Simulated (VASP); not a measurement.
Consider the following.

```
NaNbO3
1.0
    3.94370     0.00000     0.00000
    0.00000     3.94370     0.00000
    0.00000     0.00000     3.94370
Na Nb O
1 1 3
Cartesian
  0.00000   0.00000   0.00000
  1.97185   1.97185   1.97185
  1.97185   1.97185   0.00000
  0.00000   1.97185   1.97185
  1.97185   0.00000   1.97185
```

Computed with PBEsol GGA, VASP's PBE PAW potentials (set 64) (plane waves; VASP 6.6.1). Run with 520 eV cut-off, 6×6×6 Γ-centred mesh, tetrahedra with Blöchl corrections, potentials Na_pv Nb_sv O.

Question: What does the run give for the energy per atom (σ→0), band gap (on the k-mesh) with the smallest direct gap where there is one?

Answer: 
| Quantity | Value |
|---|---|
| band gap (on the k-mesh) | 1.62 eV |
| smallest direct gap (on the k-mesh) | 2.39 eV |
| energy per atom (σ→0) | -8139 meV/atom |

Total energies compare only between runs with the same potentials, cut-off and functional.

The structure comes from a computed database's NaNbO3 entry (Pm-3m); how it stands against other phases isn't given here. It was relaxed first.
